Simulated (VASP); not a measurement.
Level of theory: PBEsol GGA, VASP's PBE PAW potentials (set 64) (plane waves; VASP).

VASP ran on this input.

INCAR:
```
SYSTEM=CrO2
PREC=Accurate; ENCUT=620; LREAL=.FALSE.
LASPH=.TRUE.
EDIFF=1E-6; NELM=100; ALGO=Normal
LMAXMIX=4
ISMEAR=1; SIGMA=0.1
GGA=PS
MAGMOM=2.1 2.1 -0.1 -0.1 -0.1 -0.1
ISPIN=2
IBRION=2; NSW=40; ISIF=3
EDIFFG=-0.02; PSTRESS=300
LWAVE=.FALSE.; LCHARG=.FALSE.; LORBIT=10
```

KPOINTS:
```
Automatic mesh
0
Gamma
7 7 11
0 0 0
```

### POSCAR
```
CrO2
1
    4.2409646986     0.0000000000     0.0000000000
    0.0000000000     4.2409646986     0.0000000000
    0.0000000000     0.0000000000     2.8215408041
Cr O
2 4
Direct
  0.0000000000   0.0000000000   0.0000000000
  0.5000000000   0.5000000000   0.5000000000
  0.3016639139   0.3016639139   0.0000000000
  0.8016639139   0.1983360861   0.5000000000
  0.1983360861   0.8016639139   0.5000000000
  0.6983360861   0.6983360861   0.0000000000
```

POTCAR, in this order: Cr_pv O (PBE.64 set). Program: vasp_std.

The resulting files:

**OSZICAR**
```
       N       E                     dE             d eps       ncg     rms          rms(c)
DAV:   1     0.667192425906E+03    0.66719E+03   -0.29522E+04  7200   0.207E+03
DAV:   2     0.120836851047E+02   -0.65511E+03   -0.61442E+03  7756   0.575E+02
DAV:   3    -0.649567482218E+02   -0.77040E+02   -0.75144E+02  8808   0.188E+02
DAV:   4    -0.670423041300E+02   -0.20856E+01   -0.20258E+01  8404   0.305E+01
DAV:   5    -0.670866924621E+02   -0.44388E-01   -0.44286E-01  8926   0.451E+00    0.510E+01
DAV:   6    -0.572943181249E+02    0.97924E+01   -0.12647E+02  8212   0.103E+02    0.282E+01
DAV:   7    -0.544089014594E+02    0.28854E+01   -0.69288E+01  8584   0.889E+01    0.219E+01
DAV:   8    -0.527258567280E+02    0.16830E+01   -0.53019E+00  7962   0.237E+01    0.655E+00
DAV:   9    -0.526137324259E+02    0.11212E+00   -0.12368E+00  9574   0.104E+01    0.204E+00
DAV:  10    -0.526028888761E+02    0.10844E-01   -0.16563E-01  8022   0.432E+00    0.102E+00
DAV:  11    -0.526032093673E+02   -0.32049E-03   -0.90112E-03  9770   0.694E-01    0.457E-01
DAV:  12    -0.526030594499E+02    0.14992E-03   -0.15412E-03  8970   0.423E-01    0.224E-01
DAV:  13    -0.526030556902E+02    0.37597E-05   -0.27335E-04  9676   0.162E-01    0.672E-02
DAV:  14    -0.526030319415E+02    0.23749E-04   -0.82651E-05  9196   0.848E-02    0.225E-02
DAV:  15    -0.526030313623E+02    0.57925E-06   -0.12711E-05  9286   0.314E-02    0.929E-03
DAV:  16    -0.526030312206E+02    0.14166E-06   -0.93055E-07  4894   0.781E-03
   1 F= -.43100784E+02 E0= -.43100485E+02  d E =-.431008E+02  mag=     4.0000
```

**OUTCAR**
```
------------------------ aborting loop because EDIFF is reached ----------------------------------------
  FORCE on cell =-STRESS in cart. coord.  units (eV):
  Direction    XX          YY          ZZ          XY          YZ          ZX
  --------------------------------------------------------------------------------------
  Total        9.4939201      9.4939201      9.6114968      0.0000000      0.0000000      0.0000000
  in kB      299.7371038    299.7371038    303.4491742      0.0000000      0.0000000      0.0000000
  external PRESSURE =       0.9744606 kB  Pullay stress =     300.0000000 kB
  volume of cell :       50.75
      direct lattice vectors                 reciprocal lattice vectors
     4.240964699  0.000000000  0.000000000     0.235795408  0.000000000  0.000000000
     0.000000000  4.240964699  0.000000000     0.000000000  0.235795408  0.000000000
     0.000000000  0.000000000  2.821540804     0.000000000  0.000000000  0.354416282
 POSITION                                       TOTAL-FORCE (eV/Angst)
 -----------------------------------------------------------------------------------
      0.00000      0.00000      0.00000         0.000000      0.000000      0.000000
      2.12048      2.12048      1.41077         0.000000      0.000000      0.000000
      1.27935      1.27935      0.00000         0.013057      0.013057      0.000000
      3.39983      0.84114      1.41077         0.013057     -0.013057     -0.000000
      0.84114      3.39983      1.41077        -0.013057      0.013057      0.000000
      2.96162      2.96162      0.00000        -0.013057     -0.013057     -0.000000
 -----------------------------------------------------------------------------------
    total drift:                                0.000000      0.000000      0.000000
  FREE ENERGIE OF THE ION-ELECTRON SYSTEM (eV)
  ---------------------------------------------------
  free  energy   TOTEN  =       -52.6030312206 eV

  energy  without entropy=      -52.6021349302  energy(sigma->0) =      -52.60273246
  enthalpy is  TOTEN    =       -43.1007840617 eV   P V=        9.5022471589

 total charge

# of ion       s       p       d       tot
------------------------------------------
    1        0.411   6.596   4.231  11.238
    2        0.411   6.596   4.231  11.238
    3        1.569   3.517   0.000   5.086
    4        1.569   3.517   0.000   5.086
    5        1.569   3.517   0.000   5.086
    6        1.569   3.517   0.000   5.086
--------------------------------------------------
tot          7.097  27.263   8.462  42.822

 magnetization (x)

# of ion       s       p       d       tot
------------------------------------------
    1        0.021   0.037   1.942   2.000
    2        0.021   0.037   1.942   2.000
    3       -0.002  -0.029   0.000  -0.031
    4       -0.002  -0.029   0.000  -0.031
    5       -0.002  -0.029   0.000  -0.031
    6       -0.002  -0.029   0.000  -0.031
--------------------------------------------------
tot          0.032  -0.040   3.884   3.876

 reached required accuracy - stopping structural energy minimisation
```
(Selected blocks of OUTCAR.)

File OUTCAR:
```
 val. band max:        7.2926025210   @ k =   0.1429   0.0000   0.4545

 cond. band min:       7.3038544019   @ k =   0.2857   0.1429   0.2727


 Fermi energy:         7.2948324329

 spin component 1

 k-point     1 :       0.0000    0.0000    0.0000
  band No.  band energies     occupation
      1     -37.6738      1.00000
      2     -37.6738      1.00000
      3     -37.4982      1.00000
      4     -37.4982      1.00000
      5     -37.4203      1.00000
      6     -37.3943      1.00000
      7     -13.6052      1.00000
      8     -11.5492      1.00000
      9     -10.8512      1.00000
     10     -10.8512      1.00000
     11      -1.4633      1.00000
     12      -0.8517      1.00000
     13      -0.5374      1.00000
     14       1.0017      1.00000
     15       1.0017      1.00000
     16       2.7210      1.00000
     17       2.7210      1.00000
     18       3.1430      1.00000
     19       5.2037      1.00000
     20       5.5026      1.00000
     21       5.6656      1.00000
     22       5.6656      1.00000
     23       5.8489      1.00000
     24       6.0131      1.00000
     25       6.0131      1.00000
     26       6.0508      1.00000
     27       6.2833      1.00000
     28       8.7366     -0.00000
     29       8.8604     -0.00000
     30      11.4992      0.00000

 k-point     2 :       0.1429    0.0000    0.0000
  band No.  band energies     occupation
      1     -37.6720      1.00000
      2     -37.6719      1.00000
      3     -37.5005      1.00000
      4     -37.5003      1.00000
      5     -37.4190      1.00000
      6     -37.3956      1.00000
      7     -13.5054      1.00000
      8     -11.5840      1.00000
      9     -10.9613      1.00000
     10     -10.8785      1.00000
     11      -1.2766      1.00000
     12      -0.7497      1.00000
     13      -0.3576      1.00000
     14       1.0158      1.00000
     15       1.0299      1.00000
     16       2.4808      1.00000
...
```

The compound is CrO2 in the rutile structure. It was relaxed first under an external pressure of 30 GPa. Symmetry kept the cell tetragonal; at this pressure real CrO2 takes the orthorhombic CaCl2-type structure instead.
